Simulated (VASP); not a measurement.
**LuBi in VASP 6.6.1, single-point calculation**

INCAR

```
ISIF = 2
EDIFF = 1E-7
IBRION = -1
LREAL = .FALSE.
NSW = 0
GGA = PE
PREC = Accurate
LASPH = .TRUE.
SIGMA = 5
NELM = 100
LCHARG = .FALSE.
ENCUT = 520
LWAVE = .FALSE.
ISMEAR = 0
NBANDS = 19
```

KPOINTS

```
KPOINTS created by Atomic Simulation Environment
0
Gamma
6 6 6
0 0 0
```

POSCAR

```
Lu Bi
 1.0000000000000000
    -0.0000000000000000    3.4623562627262343    3.4623562627262343
     3.4623562627262343    0.0000000000000000    3.4623562627262343
     3.4623562627262343    3.4623562627262343    0.0000000000000000
 Lu  Bi
   1   1
Cartesian
  0.0000000000000000  0.0000000000000000 -0.0000000000000000
  1.7311781313631172  1.7311781313631172  1.7311781313631172
```

The recommended PBE PAW datasets give the neutral cell 24 valence electrons.

Command

```
mpirun -np 1 vasp_std
```

OSZICAR

```
N       E                     dE             d eps       ncg     rms          rms(c)
DAV:   1     0.163135445435E+03    0.16314E+03   -0.12162E+04   930   0.135E+03
DAV:   2    -0.606485594196E+01   -0.16920E+03   -0.16539E+03   999   0.529E+02
DAV:   3    -0.173970444110E+02   -0.11332E+02   -0.11084E+02   976   0.121E+02
DAV:   4    -0.178186644640E+02   -0.42162E+00   -0.40100E+00   970   0.174E+01
DAV:   5    -0.178732151429E+02   -0.54551E-01   -0.51633E-01  1034   0.467E+00    0.152E+01
DAV:   6    -0.178050094816E+02    0.68206E-01   -0.24061E-01  1096   0.493E+00    0.868E+00
DAV:   7    -0.177996897912E+02    0.53197E-02   -0.10229E-01  1192   0.257E+00    0.754E-01
DAV:   8    -0.177979620628E+02    0.17277E-02   -0.11101E-02  1072   0.120E+00    0.580E-02
DAV:   9    -0.177980991732E+02   -0.13711E-03   -0.14847E-03   834   0.176E-01    0.240E-02
DAV:  10    -0.177981641750E+02   -0.65002E-04   -0.60445E-04  1149   0.146E-01    0.101E-02
DAV:  11    -0.177981919398E+02   -0.27765E-04   -0.28618E-04   944   0.394E-02    0.343E-03
DAV:  12    -0.177982062193E+02   -0.14279E-04   -0.14096E-04   888   0.103E-02    0.135E-03
DAV:  13    -0.177982134673E+02   -0.72480E-05   -0.70565E-05   458   0.473E-03    0.117E-03
DAV:  14    -0.177982177288E+02   -0.42615E-05   -0.42462E-05   430   0.557E-03    0.272E-04
DAV:  15    -0.177982196380E+02   -0.19092E-05   -0.19204E-05   415   0.231E-03    0.114E-04
DAV:  16    -0.177982206400E+02   -0.10020E-05   -0.10163E-05   388   0.480E-03    0.281E-04
DAV:  17    -0.177982212157E+02   -0.57572E-06   -0.57512E-06   388   0.199E-03    0.759E-05
DAV:  18    -0.177982215596E+02   -0.34389E-06   -0.34332E-06   385   0.242E-03    0.146E-04
DAV:  19    -0.177982217752E+02   -0.21562E-06   -0.21533E-06   367   0.156E-03    0.493E-05
DAV:  20    -0.177982219006E+02   -0.12533E-06   -0.12435E-06   367   0.186E-03    0.151E-04
DAV:  21    -0.177982219757E+02   -0.75112E-07   -0.75710E-07   358   0.122E-03
   1 F= -.17798222E+02 E0= -.90666543E+01  d E =-.174631E+02
```

It converged. Results: gap between bands v and c on the k mesh 2.07 eV; least direct gap on the k mesh 2.19 eV; pressure 10.3 GPa. Band v is the last that the valence electrons fill when counted band by band, and c is the next.

Question: Why shouldn't this run be trusted?

Answer: Smearing far too wide. On sound settings PBE gives a gap of 1.50 eV on its mesh and a pressure of 0.6 GPa for the intended cell. This run's energy (σ→0) differs from it by -75 meV an atom.

The VASP run behind this (2 atoms in its input) took 57 s of wall time on one MPI rank of Intel Xeon Platinum 8488C. The host was shared with other jobs, which can slow a run.
